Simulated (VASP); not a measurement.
Energy against volume of HgSe (zinc blende). Level of theory: PW91 GGA, VASP's PBE PAW potentials (set 64) (plane waves; VASP). Settings: 520 eV cut-off, 10×10×10 Γ-centred mesh, first-order Methfessel-Paxton smearing of 0.10 eV, potentials Hg Se.

| V (Å³/atom) | E (eV/atom) |
|---|---|
| 28.984 | -2.05836 |
| 29.909 | -2.07152 |
| 30.834 | -2.07570 |
| 31.759 | -2.07239 |

**Question.** Fit these four points and predict the energy of the run at 32.684 Å³/atom.

**Answer.** A cubic in V^(−2/3), the third-order Birch-Murnaghan form, passes through the four points with V0 = 30.86 Å³/atom and B0 = 43 GPa, and gives -2.0628 eV/atom there. The run gave -2.0628 eV/atom, -0.0 meV/atom from the fit; all five points give B0 = 43 GPa.

The compound is HgSe in the zinc blende structure. It was relaxed first, which changed the volume by +10 %.
